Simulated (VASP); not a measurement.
An input for Quantum ESPRESSO's pw.x (written as the equivalent of a VASP run, and not itself run):

```
&CONTROL
  calculation = 'scf'
  pseudo_dir = './pseudo'
  outdir = './out'
  tprnfor = .true.
  tstress = .true.
/
&SYSTEM
  ibrav = 0
  nat = 6
  ntyp = 2
  ecutwfc = 88
  occupations = 'smearing'
  smearing = 'gaussian'
  degauss = 0.000735
  input_dft = 'pz'
/
&ELECTRONS
  conv_thr = 7.3e-08
  electron_maxstep = 100
/
ATOMIC_SPECIES
  Be 9.012 Be.upf
  Cl 35.450 Cl.upf
CELL_PARAMETERS angstrom
    -2.6859690    5.0327610    2.6407330
     2.6859690   -5.0327610    2.6407330
     2.6859690    5.0327610   -2.6407330
ATOMIC_POSITIONS crystal
  Be   0.2500000  0.2500000  0.0000000
  Be   0.7500000  0.7500000  0.0000000
  Cl   0.6100600  0.2949400  0.9050000
  Cl   0.3899400  0.7050600  0.0950000
  Cl   0.8899400  0.7949400  0.6848800
  Cl   0.1100600  0.2050600  0.3151200
K_POINTS automatic
  6 6 6 0 0 0
```

Question: Write the VASP files for the same calculation (LDA).

Answer: One answer among several that fit: 
### KPOINTS
```
Regular mesh
0
G
6 6 6
```

**POSCAR**
```
BeCl2
1
   -2.6859690000     5.0327610000     2.6407330000
    2.6859690000    -5.0327610000     2.6407330000
    2.6859690000     5.0327610000    -2.6407330000
Be Cl
2 4
Direct
  0.2500000000   0.2500000000   0.0000000000
  0.7500000000   0.7500000000   0.0000000000
  0.6100600000   0.2949400000   0.9050000000
  0.3899400000   0.7050600000   0.0950000000
  0.8899400000   0.7949400000   0.6848800000
  0.1100600000   0.2050600000   0.3151200000
```

INCAR:
```
ALGO=Normal
EDIFF=1E-6
ENCUT=300
ISIF=2
ISMEAR=0
LASPH=.True.
LCHARG=.False.
LREAL=.False.
LWAVE=.False.
NELM=100
PREC=Accurate
SIGMA=0.01
SYSTEM=BeCl2
```

POTCAR, in this order: Be Cl (LDA.64 set). Program: vasp_std.

What does not carry over: the potentials are each code's own (VASP's PAW set, PseudoDojo norm-conserving files in pw.x), so ENCUT and ecutwfc are chosen apart and not converted; conv_thr bounds pw.x's estimated SCF error, while EDIFF bounds the energy change between steps.

The structure comes from a computed database's BeCl2 entry (Ibam), a phase known from measurement. The cell was not relaxed at this level.
